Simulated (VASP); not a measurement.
Energy against volume of TlCl (CsCl type). Level of theory: vdW-DF-cx, VASP's PBE PAW potentials (set 64) (plane waves; VASP). Settings: 520 eV cut-off, 7×7×7 Γ-centred mesh, Gaussian smearing of 0.050 eV, potentials Tl_d Cl.

```
V (Å³/atom)  E (eV/atom)
-----------  -----------
25.419          -0.66615
26.230          -0.67415
27.042          -0.67675
27.853          -0.67483
```

**Question.** Fit these four points and predict the energy of the run at 28.664 Å³/atom.

**Answer.** A cubic in V^(−2/3), the third-order Birch-Murnaghan form, passes through the four points with V0 = 27.08 Å³/atom and B0 = 29 GPa, and gives -0.6691 eV/atom there. The run gave -0.6692 eV/atom, -0.1 meV/atom from the fit; all five points give B0 = 29 GPa.

The compound is TlCl in the CsCl type structure. It was relaxed first.
